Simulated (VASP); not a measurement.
GdSeBr, 3 atoms in the cell. The cell holds a slab with vacuum, 3 atoms: a = 4.079 Å, b = 4.141 Å, c = 32.000 Å, α = 90.00°, β = 90.00°, γ = 119.50°. The cell was built by a generator and needn't be a form met in nature. The cell isn't the ideal one: strain along x -0.020, atoms relaxed.

- Program: VASP 6.6.1
- Task: single point
- Functional: PBE
- Dispersion: D3(BJ)
- Potentials or basis: VASP PAW PBE potentials, release 64 (Gd, Se, Br)
- Cutoff: 520 eV
- k mesh: 6 × 6 × 1
- Occupations: gaussian, width 0.02 eV
- Spin: collinear spin, typed start
- Starting moments: [7.69, 0.0, 0.0] μB
- Hubbard terms: Gd f U = 6.0 eV
- Dipole correction: yes
- Further INCAR settings: ALGO = Fast; EDIFF = 1e-06; NBANDS = 26

Potentials or basis: VASP PAW PBE potentials, release 64 (Gd, Se, Br).

Launch:

```bash
$ cat potpaw_PBE.64/Gd/POTCAR potpaw_PBE.64/Se/POTCAR potpaw_PBE.64/Br/POTCAR > POTCAR
$ mpirun -np 1 vasp_std > vasp.out
```

Hardware: 1 thread of AMD EPYC 9R45 96-Core Processor (Zen 5) (shared host).

Problem. How long does it take, and how much memory?

Solution. It took 39 min on 1 thread of AMD EPYC 9R45 96-Core Processor (Zen 5), on a shared host, peak memory 0.85 GiB. Counts: scf iterations 138, k points 13.
